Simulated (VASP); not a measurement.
# Al16N15O (a cell with a defect) in VASP: single point with PBE

Aim: the single point of Al16N15O (a cell with a defect) with PBE.

All numbers are computed with VASP 6.6.1; they aren't measurements. Logs are shortened: lines on timing, memory, paths and dates and some standing lists are left out, and cuts for length are marked.

### Step 1. The cell of the first run

The cell holds a defect, 32 atoms: a = 7.566 Å, b = 7.566 Å, c = 7.566 Å, α = 109.47°, β = 109.47°, γ = 109.47°.

### Step 2. Single point, PBE

Input file INCAR:

```
  PREC = Accurate
  ENCUT = 520
  EDIFF = 1E-6
  ISMEAR = 0
  SIGMA = 0.01
  LREAL = Auto
  LASPH = T
  NELM = 80
  ALGO = Normal
  ISIF = 2
  LWAVE = F
  LCHARG = T
  GGA = PE
  LELF = T
  LVHAR = T
  NELECT = 128.0
  NBANDS = 86
  LUSENCCL = F
```

Input file KPOINTS:

```
Automatic mesh
0
Gamma
  2 2 2
```

Input file POSCAR:

```
Al16N15O
1.0
   -4.3679871192      4.3679871192     -4.3679871192
    4.3679871192      4.3679871192      4.3679871192
    4.3679871192     -4.3679871192     -4.3679871192
Al O N
16 1 15
Direct
    0.0000000000      0.0082407150      0.0000000000
    0.2507912584      0.5002375142      0.2507912584
    0.5005537442     -0.0002375142      0.5005537442
    0.7417592850      0.4917592850      0.7417592850
    0.7492087416      0.2494462558      0.0000000000
    0.0000000000      0.7500000000      0.2582407150
    0.2497624858      0.2505537442      0.5005537442
    0.4994462558      0.7500000000      0.7492087416
    0.4994462558      0.4992087416      0.0000000000
    0.7502375142      0.0007912584      0.2507912584
    0.0000000000      0.4992087416      0.4994462558
    0.2507912584      0.0007912584      0.7502375142
    0.2582407150      0.7500000000      0.0000000000
    0.5005537442      0.2505537442      0.2497624858
    0.7492087416      0.7500000000      0.4994462558
    0.0000000000      0.2494462558      0.7492087416
    0.0000000000      0.7500000000      0.0000000000
    0.2495325342      0.2480001301      0.2495325342
    0.5000000000      0.7500000000      0.5000000000
    0.7515324040      0.2519998699      0.7515324040
    0.7504674658     -0.0015324040      0.0000000000
    0.0000000000      0.5004674658      0.2484675960
    0.2495325342     -0.0004674658      0.4980001301
    0.5019998699      0.5015324040      0.7515324040
    0.5000000000      0.2500000000      0.0000000000
    0.7504674658      0.7500000000      0.2484675960
    0.0000000000      0.2500000000      0.5000000000
    0.2484675960      0.7500000000      0.7504674658
    0.2484675960      0.5004674658      0.0000000000
    0.4980001301     -0.0004674658      0.2495325342
    0.7515324040      0.5015324040      0.5019998699
    0.0000000000     -0.0015324040      0.7504674658
```

Potentials or basis: VASP PAW PBE potentials, release 64 (Al, O, N).

On the command line:

```
cat potpaw_PBE.64/Al/POTCAR potpaw_PBE.64/O/POTCAR potpaw_PBE.64/N/POTCAR > POTCAR
mpirun -np 1 vasp_std > vasp.out
```

OUTCAR:

```text
PREC = Accurate
   ENCUT = 520
   EDIFF = 1E-6
   ISMEAR = 0
   LREAL = Auto
   LASPH = T
   NELM = 80
   ISIF = 2
   GGA = PE
   NELECT = 128.0

 ion  position               nearest neighbor table
   1  0.000  0.008  0.000-  18 1.86  21 1.86  32 1.86  17 1.95   5 3.04  16 3.04   2 3.04   7 3.09
                            10 3.09  12 3.09  14 3.09  15 3.09   8 3.09  13 3.19   4 3.19   6 3.19
   2  0.251  0.500  0.251-  19 1.89  22 1.89  29 1.89  18 1.90   1 3.04  15 3.08   8 3.08  11 3.09
                             9 3.09  14 3.09   7 3.09   3 3.09   6 3.09  13 3.09  16 3.10   5 3.10
   3  0.501  1.000  0.501-  19 1.89  23 1.89  30 1.89  20 1.90   4 3.04   8 3.08  15 3.08  10 3.09
                            12 3.09   5 3.09  16 3.09   2 3.09  13 3.09   6 3.09   7 3.10  14 3.10
   4  0.742  0.492  0.742-  20 1.86  24 1.86  31 1.86  17 1.95   7 3.04  14 3.04   3 3.04  15 3.09
                            16 3.09   8 3.09   9 3.09  11 3.09   5 3.09   1 3.19   6 3.19  13 3.19
   5  0.749  0.249  0.000-  25 1.89  22 1.89  20 1.89  21 1.90   1 3.04  14 3.08  12 3.08  10 3.09
                             3 3.09  11 3.09   8 3.09   9 3.09   6 3.09   4 3.09   2 3.10  16 3.10
   6  0.000  0.750  0.258-  23 1.86  26 1.86  22 1.86  17 1.95  12 3.04  15 3.04  11 3.04   5 3.09
                             9 3.09   7 3.09   2 3.09  10 3.09   3 3.09   4 3.19  13 3.19   1 3.19
   7  0.250  0.251  0.501-  27 1.89  23 1.89  18 1.89  24 1.90   4 3.04  11 3.08  16 3.08   8 3.09
                            12 3.09   9 3.09   2 3.09  10 3.09   1 3.09   6 3.09  14 3.10   3 3.10
   8  0.499  0.750  0.749-  19 1.89  21 1.89  24 1.89  28 1.90  13 3.04   3 3.08   2 3.08   7 3.09
                            12 3.09  11 3.09   5 3.09  15 3.09   1 3.09   4 3.09  10 3.10   9 3.10
   9  0.499  0.499  0.000-  25 1.89  26 1.89  24 1.89  29 1.90  13 3.04  14 3.08  12 3.08   2 3.09
[... 17 lines left out ...]
  19  0.500  0.750  0.500-   2 1.89   3 1.89   8 1.89  15 1.89
  20  0.752  0.252  0.752-   4 1.86   5 1.89  16 1.89   3 1.90
  21  0.750  0.998  0.000-   1 1.86  10 1.89   8 1.89   5 1.90
  22  0.000  0.500  0.248-   6 1.86   5 1.89   2 1.89  11 1.90
[... 8 lines left out ...]
  31  0.752  0.502  0.502-   4 1.86  11 1.89  15 1.89  14 1.90
  32  0.000  0.998  0.750-   1 1.86  12 1.89  15 1.89  16 1.90

  LATTYP: Found a body centered cubic cell.
 ALAT       =     8.7359742384

  Lattice vectors:

 A1 = (  -4.3679871192,   4.3679871192,  -4.3679871192)
 A2 = (   4.3679871192,   4.3679871192,   4.3679871192)
 A3 = (   4.3679871192,  -4.3679871192,  -4.3679871192)

Analysis of symmetry for initial positions (statically):
=====================================================================
 Subroutine PRICEL returns:
 Original cell was already a primitive cell.

 Routine SETGRP: Setting up the symmetry group for a
 body centered cubic supercell.

 Subroutine GETGRP returns: Found 24 space group operations
 (whereof  6 operations were pure point group operations)
 out of a pool of 48 trial point group operations.

The static configuration has the point symmetry C_3v.
 The point group associated with its full space group is T_d .

Analysis of symmetry for dynamics (positions and initial velocities):
=====================================================================
 Subroutine PRICEL returns:
 Original cell was already a primitive cell.

 Routine SETGRP: Setting up the symmetry group for a
 body centered cubic supercell.

 Subroutine GETGRP returns: Found 24 space group operations
 (whereof  6 operations were pure point group operations)
 out of a pool of 48 trial point group operations.

The dynamic configuration has the point symmetry C_3v.
 The point group associated with its full space group is T_d .

 Subroutine INISYM returns: Found 24 space group operations
 (whereof  6 operations are pure point group operations),
 and found     1 'primitive' translations

----------------------------------------------------------------------------------------

                                     Primitive cell

  volume of cell :     333.3527

  direct lattice vectors                    reciprocal lattice vectors
    -4.367987119  4.367987119 -4.367987119     0.000000000  0.114469202 -0.114469202
     4.367987119  4.367987119  4.367987119     0.114469202  0.114469202  0.000000000
     4.367987119 -4.367987119 -4.367987119     0.114469202  0.000000000 -0.114469202

  length of vectors
     7.565575617  7.565575617  7.565575617     0.161883898  0.161883898  0.161883898

  position of ions in fractional coordinates (direct lattice)
     0.000000000  0.008240715  0.000000000
     0.250791258  0.500237514  0.250791258
     0.500553744  0.999762486  0.500553744
     0.741759285  0.491759285  0.741759285
     0.749208742  0.249446256  0.000000000
     0.000000000  0.750000000  0.258240715
[... 24 lines left out ...]
     0.751532404  0.501532404  0.501999870
     0.000000000  0.998467596  0.750467466

  ion indices of the primitive-cell ions
   primitive index   ion index
                 1           1
                 2           2
                 3           3
                 4           4
                 5           5
                 6           6
[... 24 lines left out ...]
                31          31
                32          32

----------------------------------------------------------------------------------------

 KPOINTS: Automatic mesh

Automatic generation of k-mesh.
 Grid dimensions read from file:
 generate k-points for:    2    2    2

 Generating k-lattice:

  Cartesian coordinates                     Fractional coordinates (reciprocal lattice)
     0.000000000  0.057234601 -0.057234601     0.500000000  0.000000000  0.000000000
     0.057234601  0.057234601  0.000000000     0.000000000  0.500000000  0.000000000
     0.057234601  0.000000000 -0.057234601     0.000000000  0.000000000  0.500000000

  Length of vectors
     0.080941949  0.080941949  0.080941949

  Shift w.r.t. Gamma in fractional coordinates (k-lattice)
     0.000000000  0.000000000  0.000000000

 Subroutine IBZKPT returns following result:
 ===========================================

 Found      3 irreducible k-points:

 Following reciprocal coordinates:
            Coordinates               Weight
  0.000000  0.000000  0.000000      1.000000
  0.500000  0.000000  0.000000      6.000000
  0.500000  0.500000  0.500000      1.000000
   k-points           NKPTS =      3   k-points in BZ     NKDIM =      3   number of bands    NBANDS=     86
   number of dos      NEDOS =    301   number of ions     NIONS =     32
   total plane-waves  NPLWV = 175616
   dimension x,y,z NGX =    56 NGY =   56 NGZ =   56
   dimension x,y,z NGXF=   112 NGYF=  112 NGZF=  112
   ions per type =              16   1  15
   NGX,Y,Z   is equivalent  to a cutoff of  12.31, 12.31, 12.31 a.u.
   NGXF,Y,Z  is equivalent  to a cutoff of  24.61, 24.61, 24.61 a.u.
 SYSTEM =  unknown system
   PREC   = accura    normal or accurate (medium, high low for compatibility)
   ISTART =      0    job   : 0-new  1-cont  2-samecut
   ICHARG =      2    charge: 1-file 2-atom 10-const
   ISPIN  =      1    spin polarized calculation?
   LNONCOLLINEAR =      F non collinear calculations
   LSORBIT =      F    spin-orbit coupling
   LASPH  =      T    aspherical Exc in radial PAW
   ENCUT  =  520.0 eV  38.22 Ry    6.18 a.u.  14.07 14.07 14.07*2*pi/ulx,y,z
   NELM   =     80;   NELMIN=  2; NELMDL= -5     # of ELM steps
   EDIFF  = 0.1E-05   stopping-criterion for ELM
   LREAL  =      T    real-space projection
   EDIFFG = 0.1E-04   stopping-criterion for IOM
   NSW    =      0    number of steps for IOM
   IBRION =     -1    ionic relax: 0-MD 1-quasi-New 2-CG
   NFREE  =      0    steps in history (QN), initial steepest desc. (CG)
   ISIF   =      2    stress and relaxation
   ISYM   =      2    0-nonsym 1-usesym 2-fastsym
   POTIM  = 0.5000    time-step for ionic-motion
   TEBEG  =    0.0;   TEEND  =   0.0 temperature during run
   PSTRESS=    0.0 pullay stress
   NELECT =     128.0000    total number of electrons
   NUPDOWN=      -1.0000    fix difference up-down
   EMIN   =  10.00;   EMAX   =-10.00  energy-range for DOS
   EFERMI =   0.00;   METHOD = LEGACY
   ISMEAR =     0;   SIGMA  =   0.01  broadening in eV -4-tet -1-fermi 0-gaus
   EFERMI_NEDOS =   21; number of points for ismear=-14 and -15
   IALGO  =     38    algorithm
   IMIX   =      4    mixing-type and parameters
     AMIX     =   0.40;   BMIX     =  1.00
     AMIX_MAG =   1.60;   BMIX_MAG =  1.00
  volume/ion in A,a.u.               =      10.42        70.30
  Fermi-wavevector in a.u.,A,eV,Ry     =   1.189899  2.248583 19.263943  1.415860
  Thomas-Fermi vector in A             =   2.325996
   LORBIT       =      0    0 simple, 1 ext, 2 COOP (PROOUT), +10 PAW based schemes
   GGA     = PE    functional components
   LHFCALC =     F    Hartree Fock is set to
   AEXX    =    0.0000 exact exchange contribution
   IVDW    =     0    specifies the selected vdW correction
   LEPSILON=     F    determine dielectric tensor
   LRPA    =     F    only Hartree local field effects (RPA)
 non-spin polarized calculation
 Gauss-broadening in eV      SIGMA  =   0.01
  energy-cutoff  :      520.00
  volume of cell :      333.35
 maximum number of plane-waves:      8992
   NGX = 29   NGY = 29   NGZ = 29

 number of electron     127.9999981 magnetization

 Free energy of the ion-electron system (eV)
  ---------------------------------------------------
  ext. energy  EPLUGINS =         0.00000000
  ---------------------------------------------------
  free energy    TOTEN  =      -244.58740591 eV

  energy without entropy =     -244.58740591  energy(sigma->0) =     -244.58740591

 E-fermi :   6.0314     XC(G=0): -10.8843

 val. band max:        5.9645914312   @ k =   0.5000   0.0000   0.0000
 cond. band min:       9.1342019998   @ k =   0.0000   0.0000   0.0000
 fundamental gap:      3.1696105686
 Fermi energy:         6.0314137097

 k-point     1 :       0.0000    0.0000    0.0000
  band No.  band energies     occupation
      1     -12.8051      2.00000
      2      -8.8113      2.00000
      3      -7.1087      2.00000
      4      -7.1087      2.00000
      5      -7.1087      2.00000
      6      -7.0768      2.00000
[... 226 lines left out ...]
     75      12.1609      0.00000
     76      12.1609      0.00000
 [bands above 76 left out]

------------------------ aborting loop because EDIFF is reached ----------------------------------------

  FORCE on cell =-STRESS in cart. coord.  units (eV):
  Direction    XX          YY          ZZ          XY          YZ          ZX
  --------------------------------------------------------------------------------------
  -------------------------------------------------------------------------------------
  Total       -1.6816221     -1.6816221     -1.6816221      0.0000000     -0.0000000      0.0000000
  in kB       -8.0822997     -8.0822997     -8.0822997      0.0000000     -0.0000000      0.0000000
  external PRESSURE =      -8.0822997 kB  Pullay stress =       0.0000000 kB

 VOLUME and BASIS-vectors are now :
 -----------------------------------------------------------------------------
  energy-cutoff  :      520.00
  volume of cell :      333.35
      direct lattice vectors                 reciprocal lattice vectors
    -4.367987119  4.367987119 -4.367987119     0.000000000  0.114469202 -0.114469202
     4.367987119  4.367987119  4.367987119     0.114469202  0.114469202  0.000000000
     4.367987119 -4.367987119 -4.367987119     0.114469202  0.000000000 -0.114469202

 POSITION                                       TOTAL-FORCE (eV/Angst)
 -----------------------------------------------------------------------------------
      0.03600      0.03600      0.03600         0.005146      0.005146      0.005146
      2.18503      2.18503     -0.00587         0.002415      0.002415      0.013530
      4.36695      4.36695     -0.00587        -0.002415     -0.002415      0.013530
      2.14800      2.14800     -4.33199        -0.005146     -0.005146      0.005146
     -2.18296      4.36211     -2.18296         0.002415      0.013530      0.002415
      4.40398      2.14800      2.14800         0.005146     -0.005146     -0.005146
[... 24 lines left out ...]
      1.10073      3.28064     -3.28473        -0.001791      0.012173      0.001791
      7.63933      1.08326      1.08326        -0.012173      0.001791      0.001791
 -----------------------------------------------------------------------------------
    total drift:                               -0.000006     -0.000006      0.000006

  FREE ENERGIE OF THE ION-ELECTRON SYSTEM (eV)
  ---------------------------------------------------
  free  energy   TOTEN  =      -244.5874059058 eV

  energy  without entropy=     -244.5874059058  energy(sigma->0) =     -244.58740591
```

It took 56 s on 1 × NVIDIA H100 80GB with 1 thread of AMD EPYC 7R13 (Zen 3), shared host; peak memory 1.5 GiB.

Results:

* Free energy: -244.5874 eV
* Largest force: 0.014 eV/Å

Forces in eV/Å, atoms in the order of the input:
```
Al   0.005  0.005  0.005
Al   0.002  0.002  0.014
Al  -0.002 -0.002  0.014
Al  -0.005 -0.005  0.005
Al   0.002  0.014  0.002
Al   0.005 -0.005 -0.005
Al  -0.014 -0.002  0.002
Al  -0.002  0.002 -0.014
Al  -0.002  0.014 -0.002
Al  -0.014  0.002 -0.002
Al   0.014 -0.002 -0.002
Al   0.002 -0.014 -0.002
Al  -0.005  0.005 -0.005
Al  -0.002 -0.014  0.002
Al   0.002 -0.002 -0.014
Al   0.014  0.002  0.002
O    0.000  0.000  0.000
N    0.002  0.002 -0.012
N    0.000  0.000  0.000
N   -0.002 -0.002 -0.012
N    0.002 -0.012  0.002
N   -0.012 -0.002 -0.002
N    0.002  0.012 -0.002
N    0.012 -0.002  0.002
N    0.000  0.000  0.000
N    0.002 -0.002  0.012
N    0.000  0.000  0.000
N   -0.002  0.002  0.012
N   -0.002 -0.012 -0.002
N    0.012  0.002 -0.002
N   -0.002  0.012  0.002
N   -0.012  0.002  0.002
```

Levels at points of the mesh, in eV from the Fermi level:
```csv
k point,band 61,band 62,band 63,band 64,band 65,band 66,band 67,band 68
"(0.00, 0.00, 0.00)",-0.51,-0.09,-0.09,-0.09,3.10,3.35,3.35,3.89
"(0.50, 0.00, 0.00)",-0.72,-0.71,-0.27,-0.07,4.89,5.07,5.18,5.24
"(0.50, 0.50, 0.50)",-0.55,-0.51,-0.51,-0.51,5.30,5.72,5.72,5.72
```

Caveat: the k points lie up to 0.51 Å⁻¹ apart; the cell carries a net charge on a neutralising background, which shifts energy and pressure; the cell is charged against a uniform background, so pressure and absolute levels hang on convention.
